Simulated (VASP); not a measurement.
Energy against volume of Ag2O (cuprite). Method: rev-vdW-DF2, VASP's PBE PAW potentials (set 64) (plane waves; VASP). Settings: 520 eV cut-off, 7×7×7 Γ-centred mesh, first-order Methfessel-Paxton smearing of 0.10 eV, potentials Ag O.

| V (Å³/atom) | E (eV/atom) |
|---|---|
| 16.871 | -1.30968 |
| 17.409 | -1.32402 |
| 17.948 | -1.32870 |
| 18.486 | -1.32536 |

### Question
Fit these four points and predict the energy of the run at 19.025 Å³/atom.

### Answer
A cubic in V^(−2/3), the third-order Birch-Murnaghan form, passes through the four points with V0 = 17.98 Å³/atom and B0 = 79 GPa, and gives -1.3154 eV/atom there. The run gave -1.3154 eV/atom, +0.0 meV/atom from the fit; all five points give B0 = 79 GPa.

The compound is Ag2O in the cuprite structure. It was relaxed first.
